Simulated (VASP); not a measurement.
A convergence study with VASP on Cu (space group Fm-3m): a few settings are varied, all else stays as given below, so the limit is that of these other settings.

```
Cu
1.0
    0.00000     1.81042     1.81042
    1.81042     0.00000     1.81042
    1.81042     1.81042     0.00000
Cu
1
Direct
  0.00000   0.00000   0.00000
```

Method: PBE GGA, VASP's PBE PAW potentials (set 64) (plane waves; VASP). The last row used: 300 eV cut-off, 16×16×16 Γ-centred mesh, Gaussian smearing of 0.10 eV, potentials Cu.

```csv
setting,pressure (GPa),irreducible k-points
NBANDS = 6,-1.10,145
NBANDS = 7,-1.14,145
NBANDS = 8,-1.14,145
NBANDS = 9,-1.13,145
NBANDS = 10,-1.13,145
NBANDS = 12,-1.12,145
NBANDS = 16,-1.10,145
NBANDS = 22,-1.13,145
NBANDS = 38,-1.12,145
```

VASP warned at NBANDS = 6 that the highest band is occupied, so more bands are needed there. The pressure stays between -1.14 and -1.10 GPa with no trend in the number of bands, so the small differences are numerical scatter. It includes the Pulay stress of the 300 eV cut-off.

Left out are rungs that failed or repeat a setting and relaxations that didn't move; long series are thinned to 24 rows.

The structure is a typed Cu crystal (space group no. 225). The cell was not relaxed at this level.
